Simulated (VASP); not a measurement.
Consider the following.

```xyz
3
Lattice="4.2563 0.0000 0.0000 -2.1282 3.6861 0.0000 0.0000 0.0000 25.2763" Properties=species:S:1:pos:R:3 pbc="T T T"
Sr     0.0000     2.4574     9.2133
Sr     0.0000     0.0000    12.6382
Sr     2.1282     1.2287    16.0630
```

Level of theory: PBE GGA, VASP's PBE PAW potentials (set 64) (plane waves; VASP). Numerical set-up: PREC = Normal, 400 eV cut-off, 8×8×1 Γ-centred mesh, first-order Methfessel-Paxton smearing of 0.10 eV, potentials Sr_sv.

Task: Predict the energy per atom (σ→0), band gap (on the k-mesh) with the smallest direct gap where there is one.

Result: 
```yaml
band gap (on the k-mesh): none (metal, semimetal or under 0.01 eV)
energy per atom (σ→0): -1.412 eV/atom
```

The absolute energy has meaning only against runs of the same code, potentials and settings.

The cell is a thin slab with vacuum, built from Sr (fcc): (111) face.
